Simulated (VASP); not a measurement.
# Si (a cell with a defect) in VASP: a series of runs, part 2 of 3

VASP 6.6.1. The steps go on from the part before.

### 3 Single point, LDA

Input file INCAR:

```
PREC = Accurate
ENCUT = 520
EDIFF = 1E-7
ISMEAR = 0
SIGMA = 0.05
LREAL = Auto
LASPH = T
NELM = 80
ALGO = Normal
ISIF = 2
LWAVE = F
LCHARG = F
GGA = CA
NBANDS = 163
NELECT = 250.0
```

Input file KPOINTS:

```
regular mesh
0
Gamma
  1 1 1
```

Input file POSCAR:

```
Si
1.0
   10.8600000000      0.0000000000      0.0000000000
    0.0000000000     10.8600000000      0.0000000000
    0.0000000000      0.0000000000     10.8600000000
Si
63
Direct
    0.5014554328      0.0002409761     -0.0000248619
    0.6247592081      0.1268395948      0.1252939227
    0.7505009208      0.2495963168     -0.0004554328
    0.8732373849      0.3753557090      0.1253108656
    0.7500340700      0.0002284530      0.2486555249
    0.8761198895      0.1239798343      0.3731850829
    0.0014018416     -0.0012987109     -0.0023729282
    0.1230291897      0.1246699816      0.1239692449
    0.2510819521      0.2514453039      0.0014662983
    0.3742199816      0.3808087477      0.1307905157
    0.4993999079      0.5006973297      0.0023446593
    0.6192741252      0.6258899632      0.1307917127
    0.7486290055      0.7489933702      0.0014688766
    0.8754354512      0.8770514733      0.1239627993
    0.2522971455     -0.0005975138      0.2488361878
    0.3756342541      0.1252022099      0.3743779926
    0.4994533149      0.2523118785      0.2505864641
    0.6192744936      0.3808096685      0.3757859116
    0.7477580110      0.5006570902      0.2505993554
    0.8748854512      0.6244693370      0.3743742173
    0.5011569061     -0.0005335175      0.4978066298
    0.6261390424      0.1246852670      0.6270379374
    0.7486176796      0.2514593002      0.4989878453
    0.8754176796      0.3739242173      0.6270297422
    0.7524981584     -0.0013264273      0.7485953959
    0.8756844383      0.1244093002      0.8743616022
   -0.0001534070      0.4986215470     -0.0000208103
    0.1253324125      0.6243476059      0.1240282689
    0.2507147330      0.7493895948     -0.0005241252
    0.3757353591      0.8747838858      0.1240460405
   -0.0001354512      0.2500868324      0.2486622468
    0.1253237569      0.3741854512      0.3743995396
    0.2480491713      0.5096844383      0.2596247698
    0.3491443831      0.6510698895      0.4006766114
    0.4904487109      0.7520601289      0.2595983425
    0.6259279926      0.8747963168      0.3743870166
    0.0048705341     -0.0047813996      0.4990755985
    0.1270059853      0.1229996317      0.6230331492
    0.2507094843      0.2495318600      0.4993219153
    0.3756905157      0.3741462247      0.6246733886
    0.4903686924      0.5097389503      0.5019687845
    0.6259852670      0.6243797422      0.6246778085
    0.7505677716      0.7493941989      0.4993213628
    0.8770663904      0.8731144567      0.6230493554
    0.2509311234     -0.0046521179      0.7453368324
    0.3768795580      0.1240391344      0.8739800184
    0.5014316759      0.2501038674      0.7502100368
    0.6246974217      0.3753998158      0.8768697053
    0.7500127993      0.4986378453      0.7502159300
    0.8760280847      0.6232146409      0.8740123389
    0.0006990792      0.7477627072      0.2488127072
    0.1291841621      0.8708814917      0.3709436464
    0.0006150092      0.4989401473      0.4977959484
    0.1286665746      0.6207829650      0.6214504604
    0.3792369245      0.8712086556      0.6212601289
    0.0014392265      0.2475633517      0.7485860958
    0.1230483425      0.3739019337      0.8746042357
    0.2523182320      0.4988744936      0.7494151013
    0.3756483425      0.6244593923      0.8751591160
    0.5012465009      0.7477528545      0.7493953039
    0.6261683241      0.8770408840      0.8746018416
    0.0046709024      0.7491838858      0.7454068140
    0.1269453959      0.8731585635      0.8730612339
```

Potentials or basis: VASP PAW LDA potentials, release 64 (Si).

Run with:

```
cat potpaw_LDA.64/Si/POTCAR > POTCAR
mpirun -np 1 vasp_gam > vasp.out
```

OUTCAR:

```text
PREC = Accurate
   ENCUT = 520
   EDIFF = 1E-7
   ISMEAR = 0
   LREAL = Auto
   LASPH = T
   NELM = 80
   ISIF = 2
   GGA = CA
   NELECT = 250.0

 ion  position               nearest neighbor table
   1  0.501  0.000  1.000-  61 2.34  46 2.35   2 2.35  30 2.35
   2  0.625  0.127  0.125-   3 2.35   1 2.35   5 2.35  17 2.36
   3  0.751  0.250  1.000-   2 2.35   4 2.35  48 2.35  26 2.35
   4  0.873  0.375  0.125-   3 2.35  27 2.35  31 2.35  19 2.36
   5  0.750  0.000  0.249-  14 2.34   6 2.35   2 2.35  36 2.35
   6  0.876  0.124  0.373-   5 2.35  31 2.35  23 2.39  37 2.40
[... 43 lines left out ...]
  50  0.876  0.623  0.874-  27 2.35  49 2.35  13 2.39  62 2.40
  51  0.001  0.748  0.249-  28 2.34  52 2.34  20 2.35  14 2.38
  52  0.129  0.871  0.371-  51 2.34  15 2.34  37 2.36
  53  0.001  0.499  0.498-  32 2.34  54 2.34  20 2.35  24 2.38
  54  0.129  0.621  0.621-  58 2.34  53 2.34  62 2.36
  55  0.379  0.871  0.621-  60 2.34  21 2.34  45 2.36
  56  0.001  0.248  0.749-  24 2.34  57 2.35  26 2.35  38 2.36
  57  0.123  0.374  0.875-  27 2.34  56 2.35   9 2.37  58 2.38
  58  0.252  0.499  0.749-  40 2.34  54 2.34  59 2.35  57 2.38
  59  0.376  0.624  0.875-  29 2.35  60 2.35  58 2.35  11 2.35
  60  0.501  0.748  0.749-  42 2.34  55 2.34  59 2.35  61 2.38
  61  0.626  0.877  0.875-   1 2.34  25 2.35  13 2.37  60 2.38
  62  0.005  0.749  0.745-  44 2.34  63 2.34  54 2.36  50 2.40
  63  0.127  0.873  0.873-  45 2.34  62 2.34  29 2.34   7 2.36

  LATTYP: Found a simple cubic cell.
 ALAT       =    10.8600000000

  Lattice vectors:

 A1 = (  10.8600000000,   0.0000000000,   0.0000000000)
 A2 = (   0.0000000000,  10.8600000000,   0.0000000000)
 A3 = (   0.0000000000,   0.0000000000,  10.8600000000)

Analysis of symmetry for initial positions (statically):
=====================================================================
 Subroutine PRICEL returns:
 Original cell was already a primitive cell.

 Routine SETGRP: Setting up the symmetry group for a
 simple cubic supercell.

 Subroutine GETGRP returns: Found  1 space group operations
 (whereof  1 operations were pure point group operations)
 out of a pool of 48 trial point group operations.

The static configuration has the point symmetry C_1 .

Analysis of symmetry for dynamics (positions and initial velocities):
=====================================================================
 Subroutine PRICEL returns:
 Original cell was already a primitive cell.

 Routine SETGRP: Setting up the symmetry group for a
 simple cubic supercell.

 Subroutine GETGRP returns: Found  1 space group operations
 (whereof  1 operations were pure point group operations)
 out of a pool of 48 trial point group operations.

The dynamic configuration has the point symmetry C_1 .

 Subroutine INISYM returns: Found  1 space group operations
 (whereof  1 operations are pure point group operations),
 and found     1 'primitive' translations

----------------------------------------------------------------------------------------

                                     Primitive cell

  volume of cell :    1280.8241

  direct lattice vectors                    reciprocal lattice vectors
    10.860000000  0.000000000  0.000000000     0.092081031  0.000000000  0.000000000
[... 160 lines left out ...]

 Found      1 irreducible k-points:

 Following reciprocal coordinates:
            Coordinates               Weight
  0.000000  0.000000  0.000000      1.000000
   k-points           NKPTS =      1   k-points in BZ     NKDIM =      1   number of bands    NBANDS=    163
   number of dos      NEDOS =    301   number of ions     NIONS =     63
   total plane-waves  NPLWV = 592704
   dimension x,y,z NGX =    84 NGY =   84 NGZ =   84
   dimension x,y,z NGXF=   168 NGYF=  168 NGZF=  168
   ions per type =              63
   NGX,Y,Z   is equivalent  to a cutoff of  12.86, 12.86, 12.86 a.u.
   NGXF,Y,Z  is equivalent  to a cutoff of  25.72, 25.72, 25.72 a.u.
 SYSTEM =  unknown system
   PREC   = accura    normal or accurate (medium, high low for compatibility)
   ISTART =      0    job   : 0-new  1-cont  2-samecut
   ICHARG =      2    charge: 1-file 2-atom 10-const
   ISPIN  =      1    spin polarized calculation?
   LNONCOLLINEAR =      F non collinear calculations
   LSORBIT =      F    spin-orbit coupling
   LASPH  =      T    aspherical Exc in radial PAW
   ENCUT  =  520.0 eV  38.22 Ry    6.18 a.u.  20.19 20.19 20.19*2*pi/ulx,y,z
   NELM   =     80;   NELMIN=  2; NELMDL= -5     # of ELM steps
   EDIFF  = 0.1E-06   stopping-criterion for ELM
   LREAL  =      T    real-space projection
   EDIFFG = 0.1E-05   stopping-criterion for IOM
   NSW    =      0    number of steps for IOM
   IBRION =     -1    ionic relax: 0-MD 1-quasi-New 2-CG
   NFREE  =      0    steps in history (QN), initial steepest desc. (CG)
   ISIF   =      2    stress and relaxation
   ISYM   =      2    0-nonsym 1-usesym 2-fastsym
   POTIM  = 0.5000    time-step for ionic-motion
   TEBEG  =    0.0;   TEEND  =   0.0 temperature during run
   PSTRESS=    0.0 pullay stress
   NELECT =     250.0000    total number of electrons
   NUPDOWN=      -1.0000    fix difference up-down
   EMIN   =  10.00;   EMAX   =-10.00  energy-range for DOS
   EFERMI =   0.00;   METHOD = LEGACY
   ISMEAR =     0;   SIGMA  =   0.05  broadening in eV -4-tet -1-fermi 0-gaus
   EFERMI_NEDOS =   21; number of points for ismear=-14 and -15
   IALGO  =     38    algorithm
   IMIX   =      4    mixing-type and parameters
     AMIX     =   0.40;   BMIX     =  1.00
     AMIX_MAG =   1.60;   BMIX_MAG =  1.00
  volume/ion in A,a.u.               =      20.33       137.20
  Fermi-wavevector in a.u.,A,eV,Ry     =   0.949639  1.794557 12.269916  0.901813
  Thomas-Fermi vector in A             =   2.077940
   LORBIT       =      0    0 simple, 1 ext, 2 COOP (PROOUT), +10 PAW based schemes
   GGA     = CA    functional components
   LHFCALC =     F    Hartree Fock is set to
   AEXX    =    0.0000 exact exchange contribution
   IVDW    =     0    specifies the selected vdW correction
   LEPSILON=     F    determine dielectric tensor
   LRPA    =     F    only Hartree local field effects (RPA)
 non-spin polarized calculation
 Gauss-broadening in eV      SIGMA  =   0.05
  energy-cutoff  :      520.00
  volume of cell :     1280.82
 maximum number of plane-waves:     17229
 NGX is ok and might be reduce to    84
   NGX = 41   NGY = 41   NGZ = 41

 number of electron     249.9999989 magnetization

 Free energy of the ion-electron system (eV)
  ---------------------------------------------------
  ext. energy  EPLUGINS =         0.00000000
  ---------------------------------------------------
  free energy    TOTEN  =      -377.43019039 eV

  energy without entropy =     -377.43019039  energy(sigma->0) =     -377.43019039

 E-fermi :   5.5855     XC(G=0):  -9.5154

 val. band max:        5.3550244464   @ k =   0.0000   0.0000   0.0000
 cond. band min:       6.1491208814   @ k =   0.0000   0.0000   0.0000
 fundamental gap:      0.7940964351
 Fermi energy:         5.5854954242

 k-point     1 :       0.0000    0.0000    0.0000
  band No.  band energies     occupation
      1      -6.2384      2.00000
      2      -5.2030      2.00000
      3      -5.2025      2.00000
      4      -5.1694      2.00000
      5      -5.1689      2.00000
      6      -5.1631      2.00000
[... 129 lines left out ...]
    136       6.7504      0.00000
    137       6.7886      0.00000
 [bands above 137 left out]

------------------------ aborting loop because EDIFF is reached ----------------------------------------

  FORCE on cell =-STRESS in cart. coord.  units (eV):
  Direction    XX          YY          ZZ          XY          YZ          ZX
  --------------------------------------------------------------------------------------
  -------------------------------------------------------------------------------------
  Total      -32.6243162    -32.6417144    -32.6094841      1.6934434     -1.6336066      1.5987499
  in kB      -40.8096175    -40.8313808    -40.7910641      2.1183211     -2.0434715      1.9998694
  external PRESSURE =     -40.8106875 kB  Pullay stress =       0.0000000 kB

 VOLUME and BASIS-vectors are now :
 -----------------------------------------------------------------------------
  energy-cutoff  :      520.00
  volume of cell :     1280.82
      direct lattice vectors                 reciprocal lattice vectors
    10.860000000  0.000000000  0.000000000     0.092081031  0.000000000  0.000000000
     0.000000000 10.860000000  0.000000000     0.000000000  0.092081031  0.000000000
     0.000000000  0.000000000 10.860000000     0.000000000  0.000000000  0.092081031

 POSITION                                       TOTAL-FORCE (eV/Angst)
 -----------------------------------------------------------------------------------
      5.44581      0.00262     10.85973        -0.016241      0.003607      0.007644
      6.78488      1.37748      1.36069         0.000768     -0.005239     -0.000162
      8.15044      2.71062     10.85505        -0.001597      0.002891      0.001602
      9.48336      4.07636      1.36088         0.004493     -0.001845      0.000104
      8.14537      0.00248      2.70040        -0.008251      0.004265      0.015617
      9.51466      1.34642      4.05279        -0.010732      0.011102     -0.002007
[... 55 lines left out ...]
      0.05073      8.13614      8.09512        -0.044760      0.025892      0.045385
      1.37863      9.48250      9.48145        -0.007034      0.007435      0.022209
 -----------------------------------------------------------------------------------
    total drift:                                0.027019     -0.015174     -0.020658

  FREE ENERGIE OF THE ION-ELECTRON SYSTEM (eV)
  ---------------------------------------------------
  free  energy   TOTEN  =      -377.4301903928 eV

  energy  without entropy=     -377.4301903928  energy(sigma->0) =     -377.43019039
```

It took 3 min on 1 thread of Intel Xeon 6975P-C (Granite Rapids), shared host; peak memory 0.69 GiB.

Results:

```yaml
Free_energy: -377.4302 eV
Largest_force: 0.536 eV/Å
```

Forces on the atoms (eV/Å):
```
Si  -0.016  0.004  0.008
Si   0.001 -0.005  0.000
Si  -0.002  0.003  0.002
Si   0.004 -0.002  0.000
Si  -0.008  0.004  0.016
Si  -0.011  0.011 -0.002
Si  -0.007  0.006  0.014
Si  -0.002  0.002  0.006
Si  -0.001  0.003  0.002
Si   0.007 -0.026 -0.025
Si   0.000  0.000 -0.006
Si   0.027 -0.010 -0.025
Si  -0.004  0.004  0.002
Si  -0.003  0.002  0.005
Si   0.003  0.000  0.009
Si  -0.001  0.006  0.002
Si  -0.002 -0.005  0.002
Si   0.024 -0.024 -0.003
Si   0.005  0.002  0.001
Si  -0.005  0.002  0.003
Si  -0.007  0.003 -0.004
Si  -0.007  0.003  0.002
Si  -0.002  0.002 -0.003
Si  -0.004  0.007  0.002
Si  -0.013  0.006  0.007
Si   0.001 -0.002 -0.002
Si  -0.002  0.017  0.007
Si   0.003 -0.003 -0.007
Si  -0.001  0.002  0.005
Si   0.002 -0.003 -0.007
Si  -0.003  0.008  0.016
Si   0.003 -0.007 -0.004
Si  -0.004 -0.050 -0.051
Si   0.311 -0.315 -0.304
Si   0.050  0.008 -0.052
Si   0.008 -0.003 -0.002
Si  -0.043  0.043  0.019
Si  -0.008  0.022  0.009
Si  -0.001  0.005  0.001
Si   0.004 -0.007 -0.002
Si   0.049 -0.049 -0.002
Si   0.007 -0.004 -0.002
Si  -0.005  0.002  0.001
Si  -0.022  0.008  0.008
Si  -0.023  0.043  0.044
Si   0.005  0.011  0.012
Si  -0.018  0.007  0.002
Si   0.001 -0.001 -0.005
Si  -0.007  0.017  0.002
Si  -0.012 -0.008  0.011
Si  -0.001 -0.003  0.010
Si  -0.104  0.105 -0.011
Si  -0.004  0.005 -0.004
Si  -0.099 -0.009  0.098
Si   0.009  0.103  0.100
Si  -0.005  0.014  0.006
Si  -0.003  0.006  0.004
Si   0.003  0.005  0.004
Si  -0.002  0.002  0.005
Si  -0.007 -0.003  0.004
Si  -0.005  0.002  0.004
Si  -0.045  0.026  0.045
Si  -0.007  0.007  0.022
```

Caveat: the k points lie up to 0.58 Å⁻¹ apart; the cell carries a net charge on a neutralising background, which shifts energy and pressure; the cell is charged against a uniform background, so pressure and absolute levels hang on convention.

(Part 2 of 3 ends here.)
